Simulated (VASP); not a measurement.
A 63-atom supercell of Ge (diamond) holds Ge vacancy in charge state +1. It is relaxed twice, with the total moment held at 1 and at 3 μB. All values below come from PBE GGA, VASP's PBE PAW potentials (set 64) (plane waves; VASP 6.6.1). Numerical set-up: PREC = Normal, LREAL = Auto, ISYM = 0, NELECT = 251.0, EDIFF = 1E-5, 400 eV cut-off, 1×1×1 Γ-centred mesh, Gaussian smearing of 0.050 eV, potentials Ge.

The cell is charged, with a uniform compensating background. The supercell is sampled at Γ alone, which is coarse: total energies, pressure and levels can be off, energies of defects by several tenths of an eV.

Problem. Which spin state lies lower, and by how much?

Solution. The state with 1 μB lies lower, by 0.40 eV.

The cell is a supercell with a defect, built from Ge (diamond).
